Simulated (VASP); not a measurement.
These are PBE GGA, VASP's PBE PAW potentials (set 64) (plane waves; VASP) values and carry that method's errors. Each cell was relaxed at this level, without spin-orbit coupling.

Problem. Which of these comes out without a gap?
(A) CaSe, Fm-3m (225)
(B) Al3Sc, Pm-3m (221)
(C) CaF2, Fm-3m (225)
(D) AgCl, Fm-3m (225)

Solution. B, Al3Sc, Pm-3m (221). The others have gaps of 0.92 eV (AgCl, Fm-3m (225)), 2.08 eV (CaSe, Fm-3m (225)), 7.10 eV (CaF2, Fm-3m (225)).
